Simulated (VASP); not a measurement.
OSZICAR of a VASP run on ZnSiP$_{2}$ (chalcopyrite):

OSZICAR:
```
       N       E                     dE             d eps       ncg     rms          rms(c)
DAV:   1     0.324178271628E+03    0.32418E+03   -0.22650E+04  1860   0.170E+03
DAV:   2    -0.601653813632E+01   -0.33019E+03   -0.32173E+03  1952   0.367E+02
DAV:   3    -0.406333753482E+02   -0.34617E+02   -0.33680E+02  2236   0.118E+02
DAV:   4    -0.416998384472E+02   -0.10665E+01   -0.10623E+01  2245   0.206E+01
DAV:   5    -0.417237610280E+02   -0.23923E-01   -0.23915E-01  2315   0.317E+00    0.129E+01
DAV:   6    -0.402235812649E+02    0.15002E+01   -0.50806E+00  2447   0.660E+01    0.883E+00
DAV:   7    -0.401630828816E+02    0.60498E-01   -0.35475E+00  2070   0.136E+01    0.422E+00
DAV:   8    -0.401412310440E+02    0.21852E-01   -0.98334E-02  2817   0.296E+00    0.159E+00
DAV:   9    -0.401347816275E+02    0.64494E-02   -0.40868E-02  2387   0.345E+00    0.197E-01
DAV:  10    -0.401340510634E+02    0.73056E-03   -0.50520E-03  2898   0.113E+00    0.146E-01
DAV:  11    -0.401341330934E+02   -0.82030E-04   -0.89708E-04  2667   0.222E-01    0.743E-02
DAV:  12    -0.401341620709E+02   -0.28978E-04   -0.80584E-05  2203   0.518E-02    0.299E-02
DAV:  13    -0.401341656765E+02   -0.36056E-05   -0.10831E-04  3027   0.932E-02    0.198E-02
DAV:  14    -0.401341606482E+02    0.50284E-05   -0.20632E-05  2716   0.578E-02    0.136E-02
DAV:  15    -0.401341600444E+02    0.60372E-06   -0.39635E-06  1932   0.164E-02
   1 F= -.31212207E+02 E0= -.31212207E+02  d E =-.312122E+02
       N       E                     dE             d eps       ncg     rms          rms(c)
DAV:   1    -0.424750295860E+02   -0.23409E+01   -0.40962E+01  2443   0.104E+02    0.132E+01
DAV:   2    -0.397781702094E+02    0.26969E+01   -0.18264E+01  2085   0.126E+02    0.493E+00
DAV:   3    -0.395089097981E+02    0.26926E+00   -0.21333E+00  2301   0.245E+01    0.246E+00
DAV:   4    -0.394132980286E+02    0.95612E-01   -0.59545E-01  2632   0.607E+00    0.105E+00
DAV:   5    -0.394015286649E+02    0.11769E-01   -0.72707E-02  2429   0.578E+00    0.728E-01
DAV:   6    -0.394001280740E+02    0.14006E-02   -0.13320E-02  2702   0.838E-01    0.474E-01
DAV:   7    -0.393994733807E+02    0.65469E-03   -0.16074E-03  2938   0.446E-01    0.113E-01
DAV:   8    -0.393993447683E+02    0.12861E-03   -0.57231E-04  2667   0.614E-01    0.401E-02
DAV:   9    -0.393993997544E+02   -0.54986E-04   -0.54591E-04  2629   0.174E-01    0.418E-02
DAV:  10    -0.393993950003E+02    0.47541E-05   -0.34967E-05  2193   0.750E-02    0.260E-02
DAV:  11    -0.393993895996E+02    0.54006E-05   -0.83423E-06  2656   0.252E-02    0.115E-02
DAV:  12    -0.393993861936E+02    0.34060E-05   -0.78665E-06  2210   0.681E-02    0.379E-03
DAV:  13    -0.393993864848E+02   -0.29120E-06   -0.48637E-06  1778   0.152E-02
   2 F= -.31195816E+02 E0= -.31195816E+02  d E =0.163911E-01
       N       E                     dE             d eps       ncg     rms          rms(c)
DAV:   1    -0.405959444820E+02   -0.11966E+01   -0.11008E+01  2436   0.595E+01    0.619E+00
DAV:   2    -0.399747813817E+02    0.62116E+00   -0.29283E+00  2366   0.379E+01    0.240E+00
DAV:   3    -0.399055882687E+02    0.69193E-01   -0.13297E-01  2106   0.236E+00    0.135E+00
DAV:   4    -0.398756352719E+02    0.29953E-01   -0.50537E-02  2079   0.126E+00    0.230E-01
DAV:   5    -0.398744969534E+02    0.11383E-02   -0.54113E-03  2588   0.147E+00    0.171E-01
DAV:   6    -0.398742520530E+02    0.24490E-03   -0.20528E-03  2189   0.294E-01    0.648E-02
DAV:   7    -0.398742298692E+02    0.22184E-04   -0.94758E-05  2690   0.172E-01    0.330E-02
DAV:   8    -0.398742314649E+02   -0.15957E-05   -0.78448E-05  2943   0.887E-02    0.118E-02
DAV:   9    -0.398742329895E+02   -0.15246E-05   -0.12418E-05  2175   0.250E-02    0.583E-03
DAV:  10    -0.398742329479E+02    0.41632E-07   -0.97195E-07  1224   0.249E-02
   3 F= -.31306883E+02 E0= -.31306883E+02  d E =-.946762E-01
       N       E                     dE             d eps       ncg     rms          rms(c)
DAV:   1    -0.398674941660E+02    0.67388E-02   -0.38829E-03  2429   0.106E+00    0.119E-01
DAV:   2    -0.398672640098E+02    0.23016E-03   -0.12270E-03  2337   0.868E-01    0.447E-02
DAV:   3    -0.398672390991E+02    0.24911E-04   -0.42166E-05  2384   0.858E-02    0.243E-02
DAV:   4    -0.398672300329E+02    0.90662E-05   -0.25334E-05  2056   0.237E-02    0.572E-03
DAV:   5    -0.398672296708E+02    0.36211E-06   -0.13987E-06  1246   0.218E-02
   4 F= -.31306874E+02 E0= -.31306874E+02  d E =-.946674E-01
       N       E                     dE             d eps       ncg     rms          rms(c)
DAV:   1    -0.398650831362E+02    0.21469E-02   -0.37344E-02  1860   0.940E-01    0.128E-01
DAV:   2    -0.398652239133E+02   -0.14078E-03   -0.28643E-03  2664   0.467E-01    0.632E-02
DAV:   3    -0.398651984018E+02    0.25512E-04   -0.13409E-04  2385   0.122E-01    0.356E-02
DAV:   4    -0.398651917160E+02    0.66857E-05   -0.43695E-05  2433   0.429E-02    0.143E-02
DAV:   5    -0.398651919361E+02   -0.22008E-06   -0.55316E-06  2107   0.146E-02
   5 F= -.31307850E+02 E0= -.31307850E+02  d E =-.975934E-03
       N       E                     dE             d eps       ncg     rms          rms(c)
DAV:   1    -0.398639680640E+02    0.12237E-02   -0.70317E-03  1867   0.409E-01    0.570E-02
DAV:   2    -0.398639959021E+02   -0.27838E-04   -0.54481E-04  2688   0.204E-01    0.280E-02
DAV:   3    -0.398639916891E+02    0.42131E-05   -0.25503E-05  2385   0.534E-02    0.155E-02
DAV:   4    -0.398639906510E+02    0.10381E-05   -0.76409E-06  2257   0.183E-02    0.619E-03
DAV:   5    -0.398639907756E+02   -0.12464E-06   -0.91620E-07  1228   0.620E-03
   6 F= -.31307962E+02 E0= -.31307962E+02  d E =-.108797E-02
```

### Question
Which electronic solver shows in the log?

### Answer
It is blocked Davidson (ALGO = Normal, or the opening steps of other solvers). The INCAR had ALGO = Normal.

### Question
Can the final energy be trusted as converged?

### Answer
The calculation finished and met its thresholds. It stopped with EDIFF = 1E-6, NELM = 100, NSW = 40 and EDIFFG = -0.02 after 6 ionic steps (PBEsol GGA, plane waves, VASP's PBE PAW potentials (set 64)). Energy and stress use the plane-wave basis of the starting cell.

The compound is ZnSiP2 in the chalcopyrite structure. This run relaxes it under an external pressure of 10 GPa. Symmetry was kept, so distortions that lower it aren't found.
